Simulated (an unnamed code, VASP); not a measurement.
# HfTeS: VASP beside the unnamed code, part 2 of 2

Aim: how closely do two programs agree when they are given the same cell, functional and k mesh? The cell is taken from a series of runs on this material, whose earlier steps may have relaxed, scaled, displaced or heated it; both programs get it as it stands.

VASP 6.6.1 and the unnamed code.

So far: Starting point; the unnamed code: zone-centre phonons, PBEsol.

**3. VASP: zone-centre phonons, PBEsol**

Level of this step: PBEsol; plane waves and PAW (Hf_pv, S, Te) (VASP).

The same cell, functional, mesh and smearing now go to VASP, with its own data sets.

Lines of VASP's logs that name or quote its potential files are left out.

The input, INCAR:

```
SYSTEM = HfTeS
PREC = Accurate
ENCUT = 500
EDIFF = 1E-08
NELM = 120
ISMEAR = 1
SIGMA = 0.2
LREAL = .FALSE.
ALGO = Normal
GGA = PS
NBANDS = 17
LASPH = .TRUE.
LORBIT = 11
LWAVE = .FALSE.
LCHARG = .FALSE.
ISIF = 2
IBRION = 8
GGA_COMPAT = .FALSE.
NELMDL = -8
KPAR = 2
```

The input, POSCAR:

```
HfTeS
1.0
    3.7361290231      0.0000000000      0.0000000000
   -1.8680645116      3.2355826459      0.0000000000
    0.0000000000      0.0000000000     30.0000000000
Hf S Te
1 1 1
Direct
    0.0000000000      0.0000000000      0.3389232222
    0.3333333333      0.6666666667      0.3822237178
    0.6666666667      0.3333333333      0.2755197267
```

The input, KPOINTS:

```
Automatic mesh
0
Gamma
18 18 1
0 0 0
```

Potentials, in the order of the species: Hf_pv, S and Te (PBE family, release 64).

Command:

```console
> mpirun -np 2 vasp_std
```

Numbers of over 12 decimals in the logs are rounded to 6 here.

The program printed:

```text
[banner, memory and clock lines left out]
running    2 mpi-ranks, on    1 nodes
 distrk:  each k-point on    1 cores,    2 groups
 distr:  one band on    1 cores,    1 groups

 POSCAR found type information on POSCAR HfS Te
 POSCAR found :  3 types and       3 ions
|                                                                             |
|               ----> ADVICE to this user running VASP <----                  |
|                                                                             |
|     You enforced a specific xc type in the INCAR file but a different       |
|     [... a line on the potential file left out ...]
|     I HOPE YOU KNOW WHAT YOU ARE DOING!                                     |
|                                                                             |

 LDA part: xc-table for (Slater+PW92), standard interpolation
 POSCAR, INCAR and KPOINTS ok, starting setup
 FFT: planning ... GRIDC
 FFT: planning ... GRID_SOFT
 FFT: planning ... GRID
 WAVECAR not read
 entering main loop
       N       E                     dE             d eps       ncg     rms          rms(c)
DAV:   1     0.106110480055E+03    0.10611E+03   -0.87792E+03  1562   0.876E+02
DAV:   2    -0.994553518841E+01   -0.11606E+03   -0.11357E+03  1708   0.161E+02
DAV:   3    -0.229227266307E+02   -0.12977E+02   -0.12920E+02  1827   0.531E+01
DAV:   4    -0.231920996825E+02   -0.26937E+00   -0.26893E+00  1963   0.916E+00
DAV:   5    -0.231965224853E+02   -0.44228E-02   -0.44218E-02  1964   0.103E+00
DAV:   6    -0.231965913097E+02   -0.68824E-04   -0.68820E-04  2043   0.108E-01
DAV:   7    -0.231965923630E+02   -0.10532E-05   -0.10535E-05  1916   0.126E-02
DAV:   8    -0.231965923821E+02   -0.19073E-07   -0.18633E-07  2028   0.151E-03    0.480E+01
DAV:   9    -0.220648920236E+02    0.11317E+01   -0.35889E+00  1457   0.856E+00    0.337E+01
DAV:  10    -0.220294331788E+02    0.35459E-01   -0.20632E+00  1653   0.725E+00    0.838E+00
DAV:  11    -0.219391365100E+02    0.90297E-01   -0.60092E-01  1579   0.378E+00    0.175E+00
DAV:  12    -0.219353545680E+02    0.37819E-02   -0.58848E-02  1600   0.122E+00    0.845E-01
DAV:  13    -0.219347773379E+02    0.57723E-03   -0.51603E-03  1697   0.403E-01    0.176E-01
DAV:  14    -0.219346518628E+02    0.12548E-03   -0.39177E-04  1792   0.107E-01    0.105E-01
[...]
DAV:  24    -0.219353834896E+02   -0.74522E-05   -0.15696E-07  1538   0.927E-04    0.487E-04
DAV:  25    -0.219353881087E+02   -0.46191E-05   -0.12402E-07  1539   0.821E-04    0.741E-04
DAV:  26    -0.219353903355E+02   -0.22268E-05   -0.35995E-08  1514   0.465E-04    0.279E-04
DAV:  27    -0.219353909258E+02   -0.59028E-06   -0.47140E-09  1425   0.191E-04    0.120E-04
DAV:  28    -0.219353912723E+02   -0.34650E-06   -0.21805E-09  1297   0.139E-04    0.437E-05
DAV:  29    -0.219353913262E+02   -0.53892E-07    0.18880E-10  1451   0.480E-05    0.542E-05
DAV:  30    -0.219353913787E+02   -0.52560E-07    0.30346E-11  1198   0.563E-05    0.262E-05
DAV:  31    -0.219353913834E+02   -0.47062E-08    0.32344E-10  1229   0.202E-05
   1 F= -.21935391E+02 E0= -.21935724E+02  d E =0.996759E-03
 Linear response reoptimize wavefunctions to high precision
DAV:   1    -0.219353913854E+02   -0.19418E-08    0.34061E-10  1138   0.903E-06
DAV:   2    -0.219353913853E+02    0.27285E-10    0.33948E-10   839   0.345E-06
 Linear response DOF=           6
 Linear response progress:
  Degree of freedom:   1/  6
       N       E                     dE             d eps       ncg     rms          rms(c)
RMM:   1    -0.217066030814E+00   -0.21707E+00    0.42691E+00  5922   0.130E+01
RMM:   2    -0.222392591124E+00   -0.53266E-02   -0.41181E-02  8485   0.130E+00    0.583E-01
RMM:   3    -0.222039626943E+00    0.35296E-03   -0.20932E-03 12055   0.218E-01    0.239E-01
RMM:   4    -0.221674967561E+00    0.36466E-03   -0.19776E-04 11822   0.765E-02    0.156E-01
RMM:   5    -0.221333290200E+00    0.34168E-03   -0.47525E-05 12127   0.431E-02    0.125E-02
RMM:   6    -0.221317226095E+00    0.16064E-04   -0.72425E-06 12449   0.116E-02    0.862E-03
[...]
RMM:   9    -0.221314308506E+00    0.10006E-05   -0.30729E-07 13877   0.678E-04    0.846E-05
RMM:  10    -0.221314363466E+00   -0.54960E-07    0.26437E-08 13664   0.301E-04    0.704E-05
RMM:  11    -0.221314413584E+00   -0.50118E-07   -0.30272E-08 13791   0.177E-04    0.100E-04
RMM:  12    -0.221314395834E+00    0.17750E-07   -0.48970E-08 13532   0.123E-04    0.222E-05
RMM:  13    -0.221314392276E+00    0.35579E-08   -0.26480E-08 13356   0.965E-05    0.150E-05
 first order change of Fermi-energy  -0.33384E-03
 force on displaced ion       1 direction 1 :  -4.840   0.000  -0.001
 Linear response progress:
  Degree of freedom:   2/  6
       N       E                     dE             d eps       ncg     rms          rms(c)
RMM:   1    -0.267488262542E+00   -0.26749E+00    0.45624E+00  1334   0.132E+01
RMM:   2    -0.273397216717E+00   -0.59090E-02   -0.44954E-02  1921   0.133E+00    0.561E-01
RMM:   3    -0.272696069019E+00    0.70115E-03   -0.31006E-03  2632   0.261E-01    0.275E-01
RMM:   4    -0.272304351123E+00    0.39172E-03   -0.28211E-04  2818   0.900E-02    0.202E-01
RMM:   5    -0.271921290987E+00    0.38306E-03   -0.92048E-05  2613   0.525E-02    0.266E-02
RMM:   6    -0.271882124338E+00    0.39167E-04   -0.11590E-05  3060   0.176E-02    0.114E-02
[...]
RMM:   4    -0.104993281515E+00   -0.60822E-03   -0.37948E-04  9519   0.897E-02    0.258E-02
RMM:   5    -0.104816856547E+00    0.17642E-03   -0.27803E-05  9887   0.270E-02    0.137E-02
RMM:   6    -0.104792561254E+00    0.24295E-04   -0.25912E-06 10649   0.873E-03    0.562E-03
RMM:   7    -0.104825526533E+00   -0.32965E-04   -0.18600E-06  9499   0.498E-03    0.218E-03
RMM:   8    -0.104813514259E+00    0.12012E-04    0.12365E-08  9753   0.170E-03    0.120E-03
RMM:   9    -0.104813577369E+00   -0.63109E-07    0.67714E-08 10769   0.588E-04    0.252E-04
RMM:  10    -0.104812505700E+00    0.10717E-05   -0.18580E-08  9828   0.287E-04    0.551E-05
RMM:  11    -0.104812497760E+00    0.79403E-08   -0.77241E-09 11297   0.126E-04    0.643E-05
 first order change of Fermi-energy   0.14980E-03
 force on displaced ion       2 direction 1 :  -5.497   0.001   0.001
 Linear response progress:
  Degree of freedom:   4/  6
       N       E                     dE             d eps       ncg     rms          rms(c)
RMM:   1    -0.140865501214E+00   -0.14087E+00    0.41764E-02  3128   0.180E+00
RMM:   2    -0.139945596404E+00    0.91990E-03   -0.31330E-03  2139   0.312E-01    0.487E-01
RMM:   3    -0.139889699827E+00    0.55897E-04   -0.63503E-04  2259   0.109E-01    0.271E-01
RMM:   4    -0.140008281658E+00   -0.11858E-03   -0.17643E-04  2343   0.522E-02    0.395E-02
RMM:   5    -0.139958622855E+00    0.49659E-04   -0.12009E-05  2270   0.163E-02    0.215E-02
RMM:   6    -0.139926240867E+00    0.32382E-04   -0.22190E-06  2216   0.664E-03    0.804E-03
RMM:   7    -0.139921431679E+00    0.48092E-05   -0.45632E-07  2267   0.308E-03    0.172E-03
RMM:   8    -0.139928918247E+00   -0.74866E-05   -0.18532E-07  2230   0.149E-03    0.161E-03
RMM:   9    -0.139926752320E+00    0.21659E-05   -0.73337E-08  2282   0.949E-04    0.584E-04
RMM:  10    -0.139924621496E+00    0.21308E-05    0.86283E-09  2180   0.348E-04    0.217E-04
RMM:  11    -0.139922615534E+00    0.20060E-05    0.52192E-09  2370   0.547E-04    0.960E-05
RMM:  12    -0.139922441530E+00    0.17400E-06    0.34740E-08  2392   0.260E-04    0.119E-04
RMM:  13    -0.139921739728E+00    0.70180E-06    0.11049E-07  2432   0.287E-04    0.282E-05
RMM:  14    -0.139921694160E+00    0.45568E-07    0.19357E-07  2420   0.120E-04    0.543E-05
RMM:  15    -0.139921779191E+00   -0.85031E-07    0.20660E-07  2516   0.151E-04    0.146E-05
RMM:  16    -0.139921768226E+00    0.10966E-07    0.18656E-07  2372   0.754E-05    0.608E-06
RMM:  17    -0.139921737921E+00    0.30305E-07    0.17233E-07  2363   0.725E-05    0.657E-06
RMM:  18    -0.139921721633E+00    0.16287E-07    0.15761E-07  2310   0.587E-05    0.173E-06
RMM:  19    -0.139921720060E+00    0.15731E-08    0.15235E-07  2246   0.540E-05    0.179E-06
RMM:  20    -0.139921723804E+00   -0.37438E-08    0.15735E-07  2132   0.489E-05    0.701E-07
RMM:  21    -0.139921723637E+00    0.16683E-09    0.15608E-07  1739   0.464E-05    0.359E-07
RMM:  22    -0.139921722485E+00    0.11526E-08    0.15221E-07  1958   0.469E-05    0.414E-07
RMM:  23    -0.139921722979E+00   -0.49468E-09    0.15285E-07  1556   0.461E-05    0.896E-08
 first order change of Fermi-energy  -0.14646E+01
 force on displaced ion       2 direction 3 :   0.000   0.000  -8.682
 Linear response progress:
  Degree of freedom:   5/  6
       N       E                     dE             d eps       ncg     rms          rms(c)
RMM:   1    -0.407292650466E-01   -0.40729E-01    0.27827E-02 13649   0.888E-01
RMM:   2    -0.416209370132E-01   -0.89167E-03   -0.16948E-03 10439   0.195E-01    0.234E-01
RMM:   3    -0.417138808836E-01   -0.92944E-04   -0.17584E-04  9974   0.669E-02    0.146E-01
RMM:   4    -0.419110392188E-01   -0.19716E-03   -0.70606E-05  9661   0.443E-02    0.103E-02
RMM:   5    -0.418855446577E-01    0.25495E-04   -0.46283E-06 10315   0.111E-02    0.631E-03
RMM:   6    -0.418738426928E-01    0.11702E-04   -0.78994E-07 10250   0.455E-03    0.192E-03
RMM:   7    -0.418752277616E-01   -0.13851E-05   -0.67493E-08 10482   0.140E-03    0.138E-03
RMM:   8    -0.418734877498E-01    0.17400E-05   -0.43741E-08 10305   0.571E-04    0.447E-04
RMM:   9    -0.418737731439E-01   -0.28539E-06   -0.90437E-09 10670   0.202E-04    0.248E-04
RMM:  10    -0.418738120421E-01   -0.38898E-07   -0.21414E-08 10596   0.101E-04    0.650E-05
RMM:  11    -0.418737839997E-01    0.28042E-07   -0.44876E-09 11225   0.466E-05    0.167E-05
RMM:  12    -0.418737645356E-01    0.19464E-07   -0.15656E-08 10884   0.333E-05    0.976E-06
RMM:  13    -0.418737551632E-01    0.93724E-08   -0.17441E-08  9528   0.306E-05    0.867E-07
 first order change of Fermi-energy   0.19357E-03
 force on displaced ion       3 direction 1 :  -2.731  -0.000  -0.001
 Linear response progress:
  Degree of freedom:   6/  6
       N       E                     dE             d eps       ncg     rms          rms(c)
RMM:   1    -0.807967220220E-01   -0.80797E-01    0.55531E-02  3023   0.959E-01
RMM:   2    -0.812241396594E-01   -0.42742E-03   -0.23476E-03  2372   0.235E-01    0.523E-01
RMM:   3    -0.811552145828E-01    0.68925E-04   -0.26271E-04  2169   0.820E-02    0.311E-01
RMM:   4    -0.812541947881E-01   -0.98980E-04   -0.10808E-04  2111   0.457E-02    0.478E-02
RMM:   5    -0.812226033208E-01    0.31591E-04   -0.20189E-05  2130   0.206E-02    0.138E-02
RMM:   6    -0.812161145092E-01    0.64888E-05   -0.14593E-06  2229   0.620E-03    0.844E-03
RMM:   7    -0.812082533929E-01    0.78611E-05   -0.67204E-07  2336   0.340E-03    0.257E-03
RMM:   8    -0.812125991517E-01   -0.43458E-05   -0.50999E-08  2216   0.128E-03    0.183E-03
RMM:   9    -0.812139980980E-01   -0.13989E-05   -0.84860E-09  2373   0.484E-04    0.113E-03
RMM:  10    -0.812147093265E-01   -0.71123E-06   -0.14305E-08  2251   0.340E-04    0.358E-04
RMM:  11    -0.812161172437E-01   -0.14079E-05   -0.77516E-09  2240   0.247E-04    0.141E-04
RMM:  12    -0.812168352692E-01   -0.71803E-06   -0.14873E-08  2459   0.229E-04    0.169E-04
RMM:  13    -0.812175846972E-01   -0.74943E-06   -0.21535E-08  2457   0.238E-04    0.475E-05
RMM:  14    -0.812176740486E-01   -0.89351E-07   -0.12852E-08  2483   0.931E-05    0.287E-05
RMM:  15    -0.812177663005E-01   -0.92252E-07   -0.26196E-08  2490   0.701E-05    0.115E-05
RMM:  16    -0.812177178956E-01    0.48405E-07   -0.33326E-09  2534   0.702E-05    0.283E-05
RMM:  17    -0.812177150127E-01    0.28829E-08   -0.15064E-08  2319   0.364E-05    0.578E-06
 first order change of Fermi-energy  -0.74028E+00
 force on displaced ion       3 direction 3 :  -0.000   0.000  -9.356
 Linear response finished
```

Parts of OUTCAR (step 3):

```text
ion  position               nearest neighbor table
   1  0.000  0.000  0.339-   2 2.52   2 2.52   2 2.52   3 2.88   3 2.88   3 2.88
   2  0.333  0.667  0.382-   1 2.52   1 2.52   1 2.52
   3  0.667  0.333  0.276-   1 2.88   1 2.88   1 2.88

  LATTYP: Found a hexagonal cell.
 ALAT       =     3.7361290231
 C/A-ratio  =     8.0297012803

 Subroutine GETGRP returns: Found  6 space group operations
 (whereof  6 operations were pure point group operations)

The static configuration has the point symmetry C_3v.

 Found     37 irreducible k-points:

   k-points           NKPTS =     37   k-points in BZ     NKDIM =     37   number of bands    NBANDS=     17

   dimension x,y,z NGX =    28 NGY =   28 NGZ =  224
   dimension x,y,z NGXF=    56 NGYF=   56 NGZF=  448

   ENCUT  =  500.0 eV  36.75 Ry    6.06 a.u.   6.81  6.81 54.70*2*pi/ulx,y,z

   NELECT =      22.0000    total number of electrons

 k-points in reciprocal lattice and weights: Automatic mesh
   0.00000000  0.00000000  0.00000000       0.003
   0.05555556  0.00000000  0.00000000       0.019
   0.11111111  0.00000000  0.00000000       0.019
   0.16666667  0.00000000  0.00000000       0.019
   0.22222222  0.00000000  0.00000000       0.019
   0.27777778  0.00000000  0.00000000       0.019
   0.33333333  0.00000000  0.00000000       0.019
   0.38888889  0.00000000  0.00000000       0.019
   0.44444444  0.00000000  0.00000000       0.019
[...]
0.33333333  0.27777778  0.00000000       0.037
   0.33333333  0.33333333  0.00000000       0.006

 average (electrostatic) potential at core
       1 -45.6751       2 -94.5276       3 -96.4221

  Total       -0.1181810     -0.1181810     -0.0849390      0.0000000     -0.0000000      0.0000000
  in kB       -0.5221107     -0.5221107     -0.3752510      0.0000000     -0.0000000      0.0000000
  external PRESSURE =      -0.4731575 kB  Pullay stress =       0.0000000 kB

  energy-cutoff  :      500.00
  volume of cell :      362.66
      direct lattice vectors                 reciprocal lattice vectors
     3.736129023  0.000000000  0.000000000     0.267656709  0.154531673  0.000000000
    -1.868064512  3.235582646  0.000000000     0.000000000  0.309063346  0.000000000
     0.000000000  0.000000000 30.000000000     0.000000000  0.000000000  0.033333333

 POSITION                                       TOTAL-FORCE (eV/Angst)
 -----------------------------------------------------------------------------------
      0.00000      0.00000     10.16770        -0.000000      0.000000      0.023822
     -0.00000      2.15706     11.46671        -0.000000      0.000000     -0.036040
      1.86806      1.07853      8.26559         0.000000      0.000000      0.012218
 -----------------------------------------------------------------------------------
    total drift:                               -0.000000      0.000000     -0.000208

 Eigenvectors and eigenvalues of the dynamical matrix
 ----------------------------------------------------

   1 f  =    8.778076 THz    55.154281 2PiTHz  292.805112 cm-1    36.303191 meV
             X         Y         Z           dx          dy          dz
      0.000000  0.000000 10.167697    -0.000000   -0.000000   -0.410004
     -0.000000  2.157055 11.466712    -0.000000   -0.000000    0.911647
      1.868065  1.078528  8.265592     0.000000    0.000000    0.028217

   2 f  =    6.822665 THz    42.868069 2PiTHz  227.579608 cm-1    28.216263 meV
             X         Y         Z           dx          dy          dz
      0.000000  0.000000 10.167697     0.079525   -0.274531    0.000000
     -0.000000  2.157055 11.466712    -0.263845    0.910830    0.000000
      1.868065  1.078528  8.265592     0.038436   -0.132687    0.000000

   3 f  =    6.822665 THz    42.868069 2PiTHz  227.579608 cm-1    28.216263 meV
             X         Y         Z           dx          dy          dz
      0.000000  0.000000 10.167697    -0.274531   -0.079525   -0.000000
     -0.000000  2.157055 11.466712     0.910830    0.263845    0.000000
      1.868065  1.078528  8.265592    -0.132687   -0.038436   -0.000000

   4 f  =    5.359640 THz    33.675611 2PiTHz  178.778347 cm-1    22.165680 meV
             X         Y         Z           dx          dy          dz
      0.000000  0.000000 10.167697    -0.000000    0.000000    0.551423
     -0.000000  2.157055 11.466712    -0.000000    0.000000    0.272402
      1.868065  1.078528  8.265592     0.000000   -0.000000   -0.788499

   5 f  =    2.684906 THz    16.869761 2PiTHz   89.558818 cm-1    11.103873 meV
             X         Y         Z           dx          dy          dz
      0.000000  0.000000 10.167697    -0.174159    0.601231    0.000000
     -0.000000  2.157055 11.466712    -0.021032    0.072607    0.000000
      1.868065  1.078528  8.265592     0.215962   -0.745544    0.000000

   6 f  =    2.684906 THz    16.869761 2PiTHz   89.558818 cm-1    11.103873 meV
             X         Y         Z           dx          dy          dz
      0.000000  0.000000 10.167697    -0.601231   -0.174159   -0.000000
     -0.000000  2.157055 11.466712    -0.072607   -0.021032   -0.000000
      1.868065  1.078528  8.265592     0.745544    0.215962    0.000000

   7 f/i=    0.001818 THz     0.011425 2PiTHz    0.060651 cm-1     0.007520 meV
             X         Y         Z           dx          dy          dz
      0.000000  0.000000 10.167697     0.000000   -0.000000    0.726519
     -0.000000  2.157055 11.466712     0.000000   -0.000000    0.307728
      1.868065  1.078528  8.265592     0.000000   -0.000000    0.614389

   8 f/i=    0.004766 THz     0.029947 2PiTHz    0.158983 cm-1     0.019711 meV
             X         Y         Z           dx          dy          dz
      0.000000  0.000000 10.167697    -0.660135   -0.301199   -0.000000
     -0.000000  2.157055 11.466712    -0.280500   -0.127984   -0.000000
      1.868065  1.078528  8.265592    -0.559671   -0.255361   -0.000000

   9 f/i=    0.004766 THz     0.029947 2PiTHz    0.158983 cm-1     0.019711 meV
             X         Y         Z           dx          dy          dz
      0.000000  0.000000 10.167697     0.301199   -0.660135   -0.000000
     -0.000000  2.157055 11.466712     0.127984   -0.280500   -0.000000
      1.868065  1.078528  8.265592     0.255361   -0.559671   -0.000000

 ELASTIC MODULI CONTR FROM IONIC RELAXATION (kBar)
 Direction    XX          YY          ZZ          XY          YZ          ZX
 --------------------------------------------------------------------------------
 XX        -101.1790    -60.7895   -135.1139      0.0000     48.1893     -0.0000
 YY         -60.7895   -101.1790   -135.1139      0.0000    -48.1893      0.0000
 ZZ        -135.1139   -135.1139   -238.6608      0.0000     -0.0000     -0.0000
 XY           0.0000      0.0000      0.0000    -20.1948      0.0000     44.4558
 YZ          48.1893    -48.1893     -0.0000      0.0000   -126.5984      0.0000
 ZX          -0.0000      0.0000     -0.0000     44.4558      0.0000   -102.6385
 --------------------------------------------------------------------------------
```

Energies printed during the response cycles are not total energies of the cell. Harder data sets than Hf_pv exist (the GW ones), and pressures, volumes and forces can shift noticeably with them. The PAW data sets were made with PBE, which is usual practice but a small mismatch for other functionals.

**4. Comparison**

Known differences besides the potentials themselves: the unnamed code cuts the interaction across the vacuum, VASP repeats the sheet without a dipole correction; the data sets hold 48 valence electrons in the unnamed code (on its PAW soft_1 files) and 22 in VASP; the cutoff is 420 eV in the unnamed code and 500 eV in VASP; the unnamed code makes its cores anew for this functional, VASP keeps those of its PBE data sets. Total energies have different zeros and are not compared.

Compared:

```csv
quantity,unnamed code,VASP,difference
optical mode 1 to 2 (cm⁻¹),89.9,89.6,+0.36 %
optical mode 3 (cm⁻¹),178.7,178.8,-0.04 %
optical mode 4 to 5 (cm⁻¹),228.2,227.6,+0.29 %
optical mode 6 (cm⁻¹),292.2,292.8,-0.20 %
```

Modes are paired by rising frequency, not by their patterns, so a pair may set unlike modes beside each other; they are those without the splitting of longitudinal modes. Where the cell holds vacuum, a pressure given here is an average over it and none of the material.

**5. Results**

| Property | Result |
| --- | --- |
| r.m.s. difference of the optical zone-centre modes, each program's sorted by frequency (zone-centre phonons, PBEsol) | 0.49 cm⁻¹ |

**Reading.** The r.m.s. difference of the optical zone-centre modes, each program's sorted by frequency is 0.49 cm⁻¹ (zone-centre phonons, PBEsol). The data sets hold unlike numbers of valence electrons (48 in the unnamed code and 22 in VASP), so part of the differences may come from the potentials. How closely two codes agree says nothing of how well the functional describes the real material.

[Lines on the potential files, build, host, timing and source positions are cut from VASP's logs without a mark.]

[Logs are printed without paths, hosts, clocks, repeated set-up lines and the standing remarks that a program may print on its own settings, such as how far it seeks lower states.]

[Hosts, paths, dates, database ids (printed as entryN), source tags and the programs' standing remarks are cut or masked in the printed files.]

[VASP runs that did not converge can be left out without a line of their own.]
